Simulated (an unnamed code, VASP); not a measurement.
# W10Se (W(100)-c(2x2)-Se, hollow site): VASP beside the unnamed code

Wanted: the spread between two codes on one cell, functional and k mesh. The cell is taken from a series of runs on this material, whose earlier steps may have relaxed, scaled, displaced or heated it; both programs get it as it stands.

Main program and level: unnamed code; plane waves, with VASP 6.6.1 beside it; single point at PBEsol.

## 1. Starting point

The cell holds 11 atoms: 10 W and 1 Se. Its edges and angles: a = 4.469 Å, b = 4.469 Å, c = 25.130 Å, α = 90.0°, β = 90.0°, γ = 90.0°. Vacuum lies along c.

## 2. The unnamed code: relaxation, PBEsol

The unnamed code runs on its default PAW (the set named soft_2) files.

This run makes the geometry at which the two programs are then compared.

The input, input.yaml:

```yaml
crystal:
  lattice:
    - [4.4689148571, 0.0, 0.0]
    - [0.0, 4.4689148571, 0.0]
    - [0.0, 0.0, 25.1304408303]
  atoms:
    - { symbol: W, position: [0.0, 0.0, 0.3382352127] }
    - { symbol: W, position: [0.5, 0.5, 0.3382352127] }
    - { symbol: W, position: [0.0, 0.5, 0.4011071699] }
    - { symbol: W, position: [0.5, 0.0, 0.4011071699] }
    - { symbol: W, position: [0.0, 0.0, 0.4639791271] }
    - { symbol: W, position: [0.5, 0.5, 0.4639791271] }
    - { symbol: W, position: [0.0, 0.5, 0.5268510843] }
    - { symbol: W, position: [0.5, 0.0, 0.5268510843] }
    - { symbol: W, position: [0.0, 0.0, 0.5897230415] }
    - { symbol: W, position: [0.5, 0.5, 0.5897230415] }
    - { symbol: Se, position: [0.5, 0.0, 0.6617647873] }
kpoints:
  mp_grid: { grid: [6, 6, 1] }
hamiltonian:
  xc: pbesol
scf:
  occupations: { method: fermi_dirac, width: 0.1 }
  convergence: { dr2_threshold: 1.0e-08 }
efield:
  axis: 3
  dipole_correction: true
  ramp_position: 0.97
  ramp_width: 0.06
relax:
  f_tol: 0.015
  max_steps: 90
  constraints: [{ sites: [0, 1, 2, 3] }]
output:
  write_potential: true
  write_density: true
  volumetric_format: npy
```

On the command line:

```bash
> dft run input.yaml --threads 4 --pin off --max-ram 6144MiB --backend cpu --events-out ev --progress --plain --runs-dir out
```

Numbers of over 12 decimals in the logs are rounded to 6 here.

Output:

```text
Engine: dft, x86_64-unknown-linux-gnu
Pseudopotentials: kind: paw
Pseudopotential: W, paw, valence charge 14, recommended cutoff 420 eV (normal), W.paw
Pseudopotential: Se, paw, valence charge 16, recommended cutoff 420 eV (normal), Se.paw
Functional definition: PBEsol
  exchange = pbesol_x
  correlation = pbesol_c
Crystal: 11 atoms, lattice volume = 501.885 Å³
Basis set: ecut = 420 eV, 9915 PW (Γ), exchange–correlation on 60×60×360 points (8 copies of the dense FFT grid, shifted against one another)
Bands: 94, of which v1, the nominal top of the filled ones, is band 78 counted from 1 (77 counted from 0)
Symmetry: 8 space group operations
Space group: P4mm (ITA 99), of the structure as read, at distance tolerance 7.9e-5 Å
k-points: 10 of 36
Non-local potential: W, projectors of the file, l = 0: 3, l = 1: 2, l = 2: 2, l = 3: 1
Non-local potential: Se, projectors of the file, l = 0: 2, l = 1: 2, l = 2: 3, l = 3: 1
PAW form: soft (Blöchl's): semilocal exchange-correlation on the pseudo side does not see the compensation charge
PAW frozen core: W, regenerated for the run's functional, and the local potential with it (the file was generated under x = pbe(κ = 0.804, μ = 0.219515), c = pbe(β = 0.066725))
PAW frozen core: Se, regenerated for the run's functional, and the local potential with it (the file was generated under x = pbe(κ = 0.804, μ = 0.219515), c = pbe(β = 0.066725))
PAW one-centre angular grid: W, 590 points (default); XC on 64 Gauss nodes
PAW one-centre angular grid: Se, 590 points (default); XC on 64 Gauss nodes
Initial density: superposition of atomic densities (neutral atoms: chi_scale 0, normalization atom), corrected by the library's trained network
Initial wavefunctions: pseudopotential atomic-orbital guess
Functional: x = pbesol(κ = 0.804, μ = 0.123457), c = pbesol(β = 0.046)
SCF iter   1: F=—  HF=-107981.835756 eV  |F-HF|=—  |Δ(HF+E_count)|=         —  Δρ=6.43e-3  dr2=1.48e0  ethr=1.77e-3  p=-0.060 e·Å  D=-2.16e-2 V/Å  ΔV_dip=0.54 eV  dr2_dipole=5.59e-1  V_vac-E_F(+/−)=5.01/4.47 eV  ⟨swp⟩=9.5  Hψ=4518  notcnv=0
efield: sawtooth ramp at fractional position 0.9700 (set: `efield.ramp_position`, or a place that a band, a saddle search or an elastic batch's reference lends), width 0.0600; the density the first Hamiltonian is built on has a dipole p = -0.060 e·Å; the dipole correction subtracts the counter field D = -2.16e-2 V/Å, which shifts the + side's vacuum level by +0.54 eV against the − side's; the planar-averaged density in the ramp window peaks in size at 2.7e-5 e/Å³
preconditioner: auto → LDOS  [metal: Δε(μ)=0.043 eV  Ē_g=4.814 eV  σ=0.100 eV  W_gap=0.11  n_scr=112 (ndim 8)  ℏωp=13.5 eV  f_vac=0.560  D(μ)=9.62/eV (n_scr^D=50)  β→1.0]
SCF iter   2: F=—  HF=-107981.829404 eV  |F-HF|=—  |Δ(HF+E_count)|=   6.35e-3  Δρ=5.50e-3  dr2=3.71e-1  ethr=9.52e-4  p=-0.074 e·Å  D=-2.67e-2 V/Å  ΔV_dip=0.67 eV  dr2_dipole=2.09e-3  V_vac-E_F(+/−)=5.04/4.37 eV  ⟨swp⟩=3.0  Hψ=1440  notcnv=0
SCF iter   3: F=—  HF=-107981.784530 eV  |F-HF|=—  |Δ(HF+E_count)|=   4.49e-2  Δρ=1.75e-3  dr2=4.64e-2  ethr=2.38e-4  p=-0.073 e·Å  D=-2.62e-2 V/Å  ΔV_dip=0.66 eV  dr2_dipole=6.64e-3  V_vac-E_F(+/−)=5.03/4.37 eV  ⟨swp⟩=2.6  Hψ=1512  notcnv=0
SCF iter   4: F=—  HF=-107981.780076 eV  |F-HF|=—  |Δ(HF+E_count)|=   4.45e-3  Δρ=2.53e-4  dr2=8.91e-4  ethr=2.98e-5  p=-0.074 e·Å  D=-2.68e-2 V/Å  ΔV_dip=0.67 eV  dr2_dipole=1.29e-4  V_vac-E_F(+/−)=5.03/4.35 eV  ⟨swp⟩=2.1  Hψ=1221  notcnv=0
SCF iter   5: F=—  HF=-107981.779925 eV  |F-HF|=—  |Δ(HF+E_count)|=   1.51e-4  Δρ=9.21e-5  dr2=6.78e-5  ethr=5.71e-7  p=-0.075 e·Å  D=-2.72e-2 V/Å  ΔV_dip=0.68 eV  dr2_dipole=4.71e-6  V_vac-E_F(+/−)=5.03/4.34 eV  ⟨swp⟩=2.8  Hψ=1406  notcnv=0
SCF iter   6: F=—  HF=-107981.779786 eV  |F-HF|=—  |Δ(HF+E_count)|=   1.39e-4  Δρ=3.09e-5  dr2=1.01e-5  ethr=4.35e-8  p=-0.076 e·Å  D=-2.74e-2 V/Å  ΔV_dip=0.69 eV  dr2_dipole=4.48e-9  V_vac-E_F(+/−)=5.03/4.34 eV  ⟨swp⟩=2.4  Hψ=1427  notcnv=0
SCF iter   7: F=—  HF=-107981.779553 eV  |F-HF|=—  |Δ(HF+E_count)|=   2.33e-4  Δρ=8.80e-6  dr2=9.38e-7  ethr=6.45e-9  p=-0.076 e·Å  D=-2.75e-2 V/Å  ΔV_dip=0.69 eV  dr2_dipole=2.93e-8  V_vac-E_F(+/−)=5.03/4.34 eV  ⟨swp⟩=2.4  Hψ=1311  notcnv=0
SCF iter   8: F=—  HF=-107981.779554 eV  |F-HF|=—  |Δ(HF+E_count)|=   5.23e-7  Δρ=3.20e-6  dr2=1.25e-7  ethr=6.02e-10  p=-0.076 e·Å  D=-2.75e-2 V/Å  ΔV_dip=0.69 eV  dr2_dipole=5.94e-12  V_vac-E_F(+/−)=5.03/4.33 eV  ⟨swp⟩=3.0  Hψ=1616  notcnv=0
SCF iter   9: F=—  HF=-107981.779554 eV  |F-HF|=—  |Δ(HF+E_count)|=   5.99e-8  Δρ=1.08e-6  dr2=2.13e-8  ethr=8.03e-11  p=-0.076 e·Å  D=-2.75e-2 V/Å  ΔV_dip=0.69 eV  dr2_dipole=5.02e-10  V_vac-E_F(+/−)=5.03/4.33 eV  ⟨swp⟩=2.6  Hψ=1479  notcnv=0
[...]
relax step   6: F+E_penalty+E_count = -107982.33276204 eV  Δ(F+E_penalty+E_count) = -2.581e-5 eV  max|allowed force component| = 4.462e-3 eV/Å  Δτ_max = 0.0021 Å  (7 SCF iters, accepted)
NSCF: frozen V_eff on 10 k-points
the band table was solved once a step of the walk had ended and its energy, with any forces and stress, was formed, with the checks that follow a solve (4347 applications of the Hamiltonian). They found nothing against the state; the energy, forces and stress were not computed again (output.eigenvalues in the input reference)
WARN: The output density's exchange-correlation potential varies sharply where the density is thin. Do not read a vacuum level from v_tot or v_xc, or from such a field of the output density. On a cell that repeats whose density bears no net charge and no dipole along the vacuum's axis use v_es (v_loc + v_h of the components); under efield.dipole_correction with no amplitude use v_es + v_field, which holds any externa [...]
SCF converged after 7 iterations
Free energy (F): -107982.332762 eV
Harris-Foulkes:  -107982.332762 eV  (|F-HF|=1.54e-9)
Internal energy: -107982.003559 eV  (E = F + TS)
E sigma→0 (E₀):  -107982.168161 eV
Entropy (-TS):   -0.329203 eV (-29.928 meV/atom)
Fermi energy:    4.883799 eV
Dipole field:    D = 0.011700 V/Å  (p = 0.032452 e·Å, saw-weighted, corrected)
Work function:   Φ+ = 4.0985 eV   Φ− = 4.3926 eV
Levels:          The Fermi level and band energies are counted from a zero that moves with the ramp; work functions are not
--- Per-component energies (eV) ---
  E_band       = -3725.859595
  E_kinetic    = 4607.739419
  E_local      = -206264.227102  (includes V_loc(G=0)·N_el)
  E_nonlocal   = -551.833206
  E_hartree    = 101004.170518
  E_xc         = -2744.393520
  E_vxc        = -2470.057803  (∫ρ·V_xc dr)
  E_paw        = -86230.834473  (= ΣΔE_a)
  E_vpaw       = -1056.703161  (= ΣTr[D̂ρ^β])
  E_aug_tail   = -0.001220  (compensation charges beyond the density's cutoff)
  E_efield     = 0.000190  (sawtooth field / dipole correction)
  E_vefield    = 0.887849  (∫n·V_field dr)
  E_ewald      = 82194.149463
  E_core_change = 3.226372  (= ΣΔE_core)
  E_smearing   = -0.329203  (= −TS)
  E_closure    = -0.000000  (closes the sum)
  Σ components = -107982.332762   (vs F -107982.332762, Δ=0.00e0)
--- Forces (eV/Å), atoms counted from 1 ---
  atom   1  W     -0.00000000     0.00000000     1.64098226
  atom   2  W     -0.00000000     0.00000000     1.64098226
  atom   3  W      0.00000000     0.00000000    -1.63804526
  atom   4  W      0.00000000     0.00000000    -1.63659956
  atom   5  W      0.00000000     0.00000000     0.00251530
  atom   6  W      0.00000000     0.00000000     0.00251530
  atom   7  W     -0.00000000     0.00000000    -0.00446244
  atom   8  W     -0.00000000     0.00000000    -0.00301721
  atom   9  W      0.00000000     0.00000000    -0.00318168
  atom  10  W     -0.00000000     0.00000000    -0.00318168
  atom  11  Se     0.00000000     0.00000000     0.00149845
  max |Σ_I F_I| component: 5.74e-6 eV/Å
--- Band table (eV; the first three rows and the last of 10) ---
  k-point 0: bands = [... 74 lower, 4.4815, 4.6161, 4.8877, 4.9030, 4.9030, 5.4307, 6.1743, 6.4277, ... 12 higher]
  k-point 1: bands = [... 74 lower, 4.2916, 4.4988, 4.7010, 5.1808, 5.4026, 5.6943, 5.8175, 6.0235, ... 12 higher]
  k-point 2: bands = [... 74 lower, 4.1481, 4.4847, 4.7720, 4.8498, 4.8966, 5.1936, 5.2829, 5.7991, ... 12 higher]
  k-point 9: bands = [... 74 lower, 4.2550, 4.5497, 4.6564, 4.8306, 4.8306, 4.8637, 5.6664, 5.7345, ... 12 higher]
--- Relaxed structure (6 steps of the walk, 6 accepted, 0 SCFs on fresh bases) ---
  F+E_penalty+E_count = -107982.33276204 eV   max|allowed force component| = 4.462e-3 eV/Å
  atoms:
    - { symbol: W, position: [0.0, 0.0, 0.338235] }
    - { symbol: W, position: [0.5, 0.5, 0.338235] }
    - { symbol: W, position: [0.0, 0.5, 0.4011071699] }
    - { symbol: W, position: [0.5, 0.0, 0.4011071699] }
    - { symbol: W, position: [0, 0.0, 0.462673] }
    - { symbol: W, position: [0.5, 0.5, 0.462673] }
    - { symbol: W, position: [0, 0.5, 0.526624] }
    - { symbol: W, position: [0.5, 0.0, 0.524587] }
    - { symbol: W, position: [0, 0.0, 0.584653] }
    - { symbol: W, position: [0.5, 0.5, 0.584653] }
    - { symbol: Se, position: [0.5, 0.0, 0.639879] }
```

Elapsed: 73 s, on 4 threads of Intel Xeon Platinum 8259CL at 2.50GHz (Skylake/Cascade Lake), shared host; peak memory 1.4 GiB.

(Continued in part 2 of 2.)

[Lines on the potential files, build, host, timing and source positions are cut from VASP's logs without a mark.]

[Logs are printed without paths, hosts, clocks, repeated set-up lines and the standing remarks that a program may print on its own settings, such as how far it seeks lower states.]

[Hosts, paths, dates, database ids (printed as entryN), source tags and the programs' standing remarks are cut or masked in the printed files.]
